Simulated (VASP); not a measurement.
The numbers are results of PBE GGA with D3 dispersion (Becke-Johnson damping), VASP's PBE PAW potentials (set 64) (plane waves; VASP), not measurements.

A VASP calculation is set up with these files.

### KPOINTS
```
Automatic mesh
0
Gamma
18 18 1
0 0 0
```

**KPOINTS_OPT**
```
k-points along high-symmetry lines
15
Line-mode
Reciprocal
  0.000000   0.000000   0.000000 ! GAMMA
  0.500000   0.000000   0.000000 ! M

  0.500000   0.000000   0.000000 ! M
  0.333333   0.333333   0.000000 ! K

  0.333333   0.333333   0.000000 ! K
  0.000000   0.000000   0.000000 ! GAMMA
```

INCAR:
```
# general
SYSTEM  = TiS2 monolayer
PREC    = Accurate
ENCUT   = 400   # plane-wave cut-off (eV)
LREAL   = .FALSE.
LASPH   = .TRUE.
ISYM    = 0

# electronic loop
EDIFF   = 1E-6   # SCF stop (eV)
NELM    = 100   # most electronic steps
ALGO    = Normal
LMAXMIX = 4   # l cut-off of mixed one-centre charges

# smearing
ISMEAR  = 1   # Methfessel-Paxton
SIGMA   = 0.1   # width (eV)

# functional
GGA     = PE   # PBE
IVDW    = 12   # D3, Becke-Johnson

# ions
ISIF    = 2   # forces and stress, cell fixed

# output
LWAVE   = .FALSE.
LCHARG  = .FALSE.
LORBIT  = 11   # lm-projected
LVHAR   = .TRUE.

# other
LDIPOL  = .TRUE.
IDIPOL  = 3
DIPOL   = 0.5 0.5 0.5
EFIELD  = 0.1
```

POSCAR:
```
TiS2 monolayer
1
    3.3652947381    -0.0000000000    -0.0000000000
   -1.6826473690     2.9144310330    -0.0000000000
   -0.0000000000    -0.0000000000    19.3541414148
S Ti
2 1
Direct
  0.6666670000   0.3333330000   0.4257973825
  0.3333330000   0.6666670000   0.5742026175
  0.0000000000   0.0000000000   0.5000000000
```

POTCAR, in this order: S Ti_sv (PBE.64 set). Program: vasp_std.

Output

**OSZICAR**
```
       N       E                     dE             d eps       ncg     rms          rms(c)
DAV:   1     0.161039398305E+03    0.16104E+03   -0.10470E+04  6536   0.101E+03
DAV:   2    -0.912664487221E+00   -0.16195E+03   -0.16004E+03  6968   0.274E+02
DAV:   3    -0.226889813479E+02   -0.21776E+02   -0.21412E+02  9288   0.912E+01
DAV:   4    -0.236406165003E+02   -0.95164E+00   -0.95131E+00  7368   0.181E+01
DAV:   5    -0.237046206365E+02   -0.64004E-01   -0.64003E-01  8376   0.375E+00    0.150E+01
DAV:   6    -0.209428412459E+02    0.27618E+01   -0.39613E+01  7216   0.524E+01    0.111E+01
DAV:   7    -0.202862529025E+02    0.65659E+00   -0.20796E+01  7456   0.336E+01    0.595E+00
DAV:   8    -0.200680150001E+02    0.21824E+00   -0.56296E+00  6544   0.187E+01    0.344E+00
DAV:   9    -0.199451522576E+02    0.12286E+00   -0.73046E-01  6640   0.689E+00    0.895E-01
DAV:  10    -0.199408790946E+02    0.42732E-02   -0.37416E-02  7200   0.145E+00    0.505E-01
DAV:  11    -0.199428002082E+02   -0.19211E-02   -0.14106E-02  6736   0.819E-01    0.469E-01
DAV:  12    -0.199387466361E+02    0.40536E-02   -0.21290E-02  7536   0.104E+00    0.881E-02
DAV:  13    -0.199387319704E+02    0.14666E-04   -0.95433E-04  7016   0.201E-01    0.339E-02
DAV:  14    -0.199387122174E+02    0.19753E-04   -0.18629E-04  6528   0.761E-02    0.199E-02
DAV:  15    -0.199388761017E+02   -0.16388E-03   -0.31150E-04  6504   0.759E-02    0.235E-02
DAV:  16    -0.199390419847E+02   -0.16588E-03   -0.48405E-05  6112   0.488E-02    0.148E-02
DAV:  17    -0.199391608010E+02   -0.11882E-03   -0.72549E-05  7480   0.542E-02    0.124E-02
DAV:  18    -0.199391862397E+02   -0.25439E-04   -0.25702E-05  6696   0.361E-02    0.365E-03
DAV:  19    -0.199392219324E+02   -0.35693E-04   -0.62869E-06  5480   0.108E-02    0.464E-03
DAV:  20    -0.199392320105E+02   -0.10078E-04   -0.11451E-06  4408   0.784E-03    0.202E-03
DAV:  21    -0.199392610601E+02   -0.29050E-04   -0.31864E-06  4952   0.572E-03    0.321E-03
DAV:  22    -0.199392636701E+02   -0.26101E-05   -0.15513E-07  3800   0.234E-03    0.183E-03
DAV:  23    -0.199392688752E+02   -0.52051E-05   -0.28315E-07  4152   0.195E-03    0.778E-04
DAV:  24    -0.199392698698E+02   -0.99458E-06   -0.26486E-08  2736   0.979E-04
   1 F= -.20774345E+02 E0= -.20774468E+02  d E =0.370019E-03
       N       E                     dE             ncg
```

**OUTCAR**
```
------------------------ aborting loop because EDIFF is reached ----------------------------------------
 Edisp (eV)   -0.83507
  FORCE on cell =-STRESS in cart. coord.  units (eV):
  Direction    XX          YY          ZZ          XY          YZ          ZX
  --------------------------------------------------------------------------------------
  Total      -0.00401    -0.00403    -0.20375    -0.00001    -0.00002     0.00003
  in kB      -0.03388    -0.03404    -1.71975    -0.00010    -0.00017     0.00028
  external pressure =       -0.60 kB  Pullay stress =        0.00 kB
  volume of cell :      189.82
      direct lattice vectors                 reciprocal lattice vectors
     3.365294738  0.000000000  0.000000000     0.297150793  0.171560073  0.000000000
    -1.682647369  2.914431033  0.000000000     0.000000000  0.343120145  0.000000000
     0.000000000  0.000000000 19.354141415     0.000000000  0.000000000  0.051668528
  FREE ENERGIE OF THE ION-ELECTRON SYSTEM (eV)
  ---------------------------------------------------
  free  energy   TOTEN  =       -20.7743446279 eV

  energy  without entropy=      -20.7747146471  energy(sigma->0) =      -20.77446797

 total charge

# of ion       s       p       d       tot
------------------------------------------
    1        1.357   2.377   0.000   3.734
    2        1.356   2.380   0.000   3.736
    3        2.190   6.200   1.809  10.199
--------------------------------------------------
tot          4.903  10.957   1.809  17.669
```
(Selected blocks of OUTCAR.)

File OUTCAR:
```
 val. band max:       -2.4873379966   @ k =  -0.0556   0.0556   0.0000

 cond. band min:      -2.3471832275   @ k =   0.5000   0.5000   0.0000


 Fermi energy:        -2.3628476897

 k-point     1 :       0.0000    0.0000    0.0000
  band No.  band energies     occupation
      1     -59.9864      2.00000
      2     -36.2264      2.00000
      3     -36.1679      2.00000
      4     -36.1679      2.00000
      5     -15.9802      2.00000
      6     -14.7857      2.00000
      7      -7.0596      2.00000
      8      -5.0434      2.00000
      9      -5.0434      2.00000
     10      -3.8781      2.00000
     11      -2.2387     -0.07083
     12      -2.2387     -0.07083
     13      -1.8627     -0.00000
     14      -1.8627     -0.00000
     15      -1.3142     -0.00000
     16       1.3240      0.00000

 k-point     2 :       0.0556    0.0000    0.0000
  band No.  band energies     occupation
      1     -59.9859      2.00000
      2     -36.2255      2.00000
      3     -36.1724      2.00000
      4     -36.1689      2.00000
      5     -15.9425      2.00000
      6     -14.7722      2.00000
      7      -7.0163      2.00000
      8      -5.1876      2.00000
      9      -5.0304      2.00000
     10      -3.7591      2.00000
     11      -2.6446      2.00050
     12      -2.4873      2.07079
     13      -1.7244     -0.00000
     14      -1.6213     -0.00000
     15      -1.2234     -0.00000
     16       1.1750      0.00000

 k-point     3 :       0.0000    0.0556    0.0000
  band No.  band energies     occupation
      1     -59.9859      2.00000
      2     -36.2255      2.00000
      3     -36.1724      2.00000
      4     -36.1689      2.00000
      5     -15.9425      2.00000
      6     -14.7722      2.00000
      7      -7.0163      2.00000
      8      -5.1876      2.00000
      9      -5.0304      2.00000
     10      -3.7591      2.00000
     11      -2.6446      2.00050
     12      -2.4873      2.07079
     13      -1.7244     -0.00000
...
```

The cell holds a wide vacuum, so values per volume refer to the whole cell. The sign of EFIELD follows VASP, where electrons move along the field's direction.

The cell is a sheet with vacuum, built from a generated structure.
